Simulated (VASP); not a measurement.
Method: PBEsol GGA, VASP's PBE PAW potentials (set 64) (plane waves; VASP).

VASP ran on this input.

File KPOINTS:
```
Automatic mesh
0
Gamma
8 6 1
0 0 0
```

POSCAR:
```
Ta
3.3916140
  1.0000000000   0.0000000000   0.0000000000
  0.0000000000   1.4142134099   0.0000000000
  0.0000000000   0.0000000000   2.2646442077
Ta
6
Direct
  0.0000000000   0.7500000000   0.1952920000
  0.5000000000   0.2500000000   0.1952920000
  0.0000000000   0.2500000000   0.5000000000
  0.5000000000   0.7500000000   0.5000000000
  0.0000000000   0.7500000000   0.8047080000
  0.5000000000   0.2500000000   0.8047080000
```

### INCAR
```
LASPH = .TRUE.   # aspherical one-centre terms
SYSTEM = Ta
ENCUT = 300   # plane-wave cut-off (eV)
SIGMA = 0.1
ISIF = 2
IDIPOL = 3
DIPOL = 0.5 0.5 0.5
PREC = Accurate
NELM = 100
ALGO = Normal
LREAL = .FALSE.   # projection in real space or not
LWAVE = .FALSE.
EDIFF = 1E-6   # SCF stop (eV)
LMAXMIX = 6   # l cut-off of mixed one-centre charges
GGA = PS
ISMEAR = 0
LDIPOL = .TRUE.
LCHARG = .FALSE.
```

POTCAR, in this order: Ta_pv (PBE.64 set). Program: vasp_std.

What VASP printed:

OUTCAR:
```
 ion  position               nearest neighbor table
   1  0.000  0.750  0.195-   4 2.89   4 2.89   2 2.94   2 2.94   2 2.94   2 2.94   5 3.00   3 3.35
                             3 3.35
   2  0.500  0.250  0.195-   3 2.89   3 2.89   1 2.94   1 2.94   1 2.94   1 2.94   6 3.00   4 3.35
                             4 3.35
   3  0.000  0.250  0.500-   2 2.89   6 2.89   2 2.89   6 2.89   4 2.94   4 2.94   4 2.94   4 2.94
                             1 3.35   1 3.35   5 3.35   5 3.35
   4  0.500  0.750  0.500-   1 2.89   5 2.89   1 2.89   5 2.89   3 2.94   3 2.94   3 2.94   3 2.94
                             6 3.35   2 3.35   2 3.35   6 3.35
   5  0.000  0.750  0.805-   4 2.89   4 2.89   6 2.94   6 2.94   6 2.94   6 2.94   1 3.00   3 3.35
                             3 3.35
   6  0.500  0.250  0.805-   3 2.89   3 2.89   5 2.94   5 2.94   5 2.94   5 2.94   2 3.00   4 3.35
                             4 3.35
  LATTYP: Found a simple orthorhombic cell.
 ALAT       =     3.3916140000
 B/A-ratio  =     1.4142134099
 C/A-ratio  =     2.2646442077
 Subroutine PRICEL returns following result:
  LATTYP: Found a base centered orthorhombic cell.
 ALAT       =     3.3916140000
 B/A-ratio  =     1.4142134099
 C/A-ratio  =     2.2646442077
 Subroutine GETGRP returns: Found  8 space group operations
The static configuration has the point symmetry C_2v.
 The point group associated with its full space group is D_2h.
The dynamic configuration has the point symmetry C_2v.
 Subroutine INISYM returns: Found  8 space group operations
 Subroutine IBZKPT returns following result:
 Found     20 irreducible k-points:

 Following reciprocal coordinates:
            Coordinates               Weight
  0.000000  0.000000  0.000000      1.000000
  0.125000  0.000000  0.000000      2.000000
  0.250000  0.000000  0.000000      2.000000
  0.375000  0.000000  0.000000      2.000000
  0.500000  0.000000  0.000000      1.000000
  0.000000  0.166667  0.000000      2.000000
  0.125000  0.166667  0.000000      4.000000
  0.250000  0.166667  0.000000      4.000000
  0.375000  0.166667  0.000000      4.000000
  0.500000  0.166667  0.000000      2.000000
  0.000000  0.333333  0.000000      2.000000
  0.125000  0.333333  0.000000      4.000000
  0.250000  0.333333  0.000000      4.000000
  0.375000  0.333333  0.000000      4.000000
  0.500000  0.333333  0.000000      2.000000
  0.000000  0.500000  0.000000      1.000000
  0.125000  0.500000  0.000000      2.000000
  0.250000  0.500000  0.000000      2.000000
  0.375000  0.500000  0.000000      2.000000
  0.500000  0.500000  0.000000      1.000000
   k-points           NKPTS =     20   k-points in BZ     NKDIM =     20   number of bands    NBANDS=     39
   number of dos      NEDOS =    301   number of ions     NIONS =      6
   total plane-waves  NPLWV =  26880
   dimension x,y,z NGX =    20 NGY =   28 NGZ =   48
   dimension x,y,z NGXF=    40 NGYF=   56 NGZF=   96
   ions per type =               6
   PREC   = accura    normal or accurate (medium, high low for compatibility)
   ISTART =      0    job   : 0-new  1-cont  2-samecut
   ICHARG =      2    charge: 1-file 2-atom 10-const
   ISPIN  =      1    spin polarized calculation?
   LNONCOLLINEAR =      F non collinear calculations
   LSORBIT =      F    spin-orbit coupling
   INIWAV =      1    electr: 0-lowe 1-rand  2-diag
   ENCUT  =  300.0 eV  22.05 Ry    4.70 a.u.   4.79  6.77 10.85*2*pi/ulx,y,z
   NELM   =    100;   NELMIN=  2; NELMDL= -5     # of ELM steps
   EDIFF  = 0.1E-05   stopping-criterion for ELM
   LREAL  =      F    real-space projection
   NLSPLINE    = F    spline interpolate recip. space projectors
   LMAXMIX     =    6 max onsite mixed and CHGCAR
   VOSKOWN=      0    Vosko Wilk Nusair interpolation
   EDIFFG = 0.1E-04   stopping-criterion for IOM
   NSW    =      0    number of steps for IOM
   NBLOCK =      1;   KBLOCK =      1    inner block; outer block
...
```

OSZICAR:
```
       N       E                     dE             d eps       ncg     rms          rms(c)
DAV:   1     0.509721429333E+03    0.50972E+03   -0.28301E+04  1680   0.117E+03
DAV:   2    -0.503933208809E+02   -0.56011E+03   -0.54646E+03  1740   0.399E+02
DAV:   3    -0.761293742890E+02   -0.25736E+02   -0.24457E+02  2057   0.713E+01
DAV:   4    -0.768137087799E+02   -0.68433E+00   -0.66609E+00  1968   0.101E+01
DAV:   5    -0.768325875103E+02   -0.18879E-01   -0.18848E-01  2098   0.142E+00    0.301E+01
DAV:   6    -0.740624105536E+02    0.27702E+01   -0.14699E+01  2092   0.238E+01    0.145E+01
DAV:   7    -0.737470735023E+02    0.31534E+00   -0.15464E+01  2063   0.157E+01    0.865E+00
DAV:   8    -0.725013584558E+02    0.12457E+01   -0.63049E+00  2063   0.109E+01    0.105E+00
DAV:   9    -0.725321889260E+02   -0.30830E-01   -0.39357E-01  1940   0.265E+00    0.724E-01
DAV:  10    -0.725291959162E+02    0.29930E-02   -0.22089E-02  2055   0.911E-01    0.349E-01
DAV:  11    -0.725286121918E+02    0.58372E-03   -0.31319E-03  1955   0.365E-01    0.126E-01
DAV:  12    -0.725284621420E+02    0.15005E-03   -0.62110E-04  2016   0.175E-01    0.325E-02
DAV:  13    -0.725284596526E+02    0.24895E-05   -0.72382E-05  1858   0.502E-02    0.198E-02
DAV:  14    -0.725284585512E+02    0.11013E-05   -0.80600E-06  1692   0.135E-02    0.664E-03
DAV:  15    -0.725284580905E+02    0.46068E-06   -0.97345E-07  1275   0.748E-03
   1 F= -.72528458E+02 E0= -.72512947E+02  d E =-.310222E-01
```

OUTCAR:
```
------------------------ aborting loop because EDIFF is reached ----------------------------------------
  FORCE on cell =-STRESS in cart. coord.  units (eV):
  Direction    XX          YY          ZZ          XY          YZ          ZX
  --------------------------------------------------------------------------------------
  Total      -16.2294326    -16.0589335    -13.2115406      0.0000000      0.0000000      0.0000000
  in kB     -208.1036649   -205.9174214   -169.4064162      0.0000000      0.0000000      0.0000000
  external PRESSURE =    -194.4758342 kB  Pullay stress =       0.0000000 kB
  volume of cell :      124.95
      direct lattice vectors                 reciprocal lattice vectors
     3.391614000  0.000000000  0.000000000     0.294844873  0.000000000  0.000000000
     0.000000000  4.796466000  0.000000000     0.000000000  0.208486832  0.000000000
     0.000000000  0.000000000  7.680799000     0.000000000  0.000000000  0.130194788
 POSITION                                       TOTAL-FORCE (eV/Angst)
 -----------------------------------------------------------------------------------
      0.00000      3.59735      1.50000        -0.000000      0.000000      0.565424
      1.69581      1.19912      1.50000        -0.000000      0.000000      0.565424
      0.00000      1.19912      3.84040        -0.000000      0.000000      0.000000
      1.69581      3.59735      3.84040         0.000000     -0.000000      0.000000
      0.00000      3.59735      6.18080         0.000000      0.000000     -0.565424
      1.69581      1.19912      6.18080         0.000000      0.000000     -0.565424
 -----------------------------------------------------------------------------------
    total drift:                               -0.000000      0.000000      0.000000
  FREE ENERGIE OF THE ION-ELECTRON SYSTEM (eV)
  ---------------------------------------------------
  free  energy   TOTEN  =       -72.5284580905 eV

  energy  without entropy=      -72.4974358678  energy(sigma->0) =      -72.51294698
```
(Selected blocks of OUTCAR.)

At this cut-off the stress carries a Pulay error, which pulls relaxed volumes low. The gap between the sheet and its periodic image is only 3.00 Å, about a Ta–Ta bond length (2.89–2.94 Å inside the sheet). The images therefore bond across it and leave no field-free region for the dipole correction, so the energy, forces and stress are not those of an isolated sheet. Values per volume refer to the whole cell.

The cell is a three-layer sheet, built from a database entry that may be metastable or hypothetical.
